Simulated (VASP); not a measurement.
A convergence study with VASP on NbC (rock salt): one setting is varied, all else stays as given below, so the limit is that of these other settings.

```xyz
2
Lattice="0.0000 2.2350 2.2350 2.2350 0.0000 2.2350 2.2350 2.2350 0.0000" Properties=species:S:1:pos:R:3 pbc="T T T"
Nb     0.0000     0.0000     0.0000
C      2.2350     2.2350     2.2350
```

The numbers are results of PBE GGA, VASP's PBE PAW potentials (set 64) (plane waves; VASP), not measurements. The tightest run used: 700 eV cut-off, 20×20×20 Monkhorst-Pack mesh, first-order Methfessel-Paxton smearing of 0.10 eV, potentials Nb_sv C.

```tsv
setting	E (eV/atom)	pressure (GPa)	irreducible k-points
2×2×2 mesh	-10.1082	7.02	2
3×3×3 mesh	-10.0267	6.62	4
4×4×4 mesh	-10.2454	3.05	10
```

Question: These are the cheaper rows. Estimate the results at 20×20×20 mesh, and how far the last row shown lies from them.

Answer: 
| quantity | tightest run | last row shown is off by |
|---|---|---|
| E (eV/atom) | -10.2732 | 0.0278 |
| pressure (GPa) | 2.44 | 0.60 |

VASP warned of too few bands at 3×3×3 mesh.

The compound is NbC in the rock salt structure. The cell was not relaxed at this level. The electron count is odd and the run is not spin-polarised, which forces a metal.
